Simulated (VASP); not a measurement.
SnSe (relaxed from the rock salt structure, space group Fm-3m) is relaxed at rising pressure, each step from the one before. Symmetry mostly holds the structure type, and other phases were not tried. The mesh and the smearing change at 45 GPa, which can leave a small step in the series.

Consider the following.

```cif
data_Se4Sn4
_chemical_formula_sum 'Sn4 Se4'
_space_group_name_H-M_alt 'Fm-3m'
_space_group_IT_number 225
_space_group_name_Hall '-F 4 2 3'
_cell_length_a 5.94863
_cell_length_b 5.94863
_cell_length_c 5.94863
_cell_angle_alpha 90.000
_cell_angle_beta 90.000
_cell_angle_gamma 90.000
loop_
_atom_site_label
_atom_site_type_symbol
_atom_site_symmetry_multiplicity
_atom_site_Wyckoff_symbol
_atom_site_fract_x
_atom_site_fract_y
_atom_site_fract_z
_atom_site_occupancy
Sn1 Sn 4 a 0.00000 0.00000 0.00000 1
Se1 Se 4 b 0.50000 0.50000 0.50000 1
```
(The calculation used a cell of 2 atoms; values per cell refer to that cell.)

The numbers are results of PBEsol GGA, VASP's PBE PAW potentials (set 64) (plane waves; VASP), not measurements. Numerical set-up: 500 eV cut-off, 8×8×8 Γ-centred mesh, Gaussian smearing of 0.050 eV (at 45 GPa a 12×12×12 mesh and first-order Methfessel–Paxton smearing of 0.1 eV), potentials Sn_d Se.

Unless said otherwise, spin-orbit coupling is left out, though it shifts the bands of the heavy elements here.

```csv
P (GPa),V (Å³/atom),H − H(0) (eV/atom),space group,k-mesh
0,26.31,0.000,Fm-3m,8×8×8
5,?,?,Fm-3m,8×8×8
10,23.03,1.528,Fm-3m,8×8×8
20,?,?,Fm-3m,8×8×8
30,19.73,4.174,Fm-3m,8×8×8
45,18.26,5.952,Fm-3m,12×12×12
```

Question: What belongs in the gaps?

Answer: 
- 20, V (Å³/atom): 21.11
- 20, H − H(0) (eV/atom): 2.901
- 5, V (Å³/atom): 24.38
- 5, H − H(0) (eV/atom): 0.789

Pressures at which the relaxation failed are left out.

The structure was generated: SnSe was put into the rock salt type (Fm-3m), which need not be its known phase.
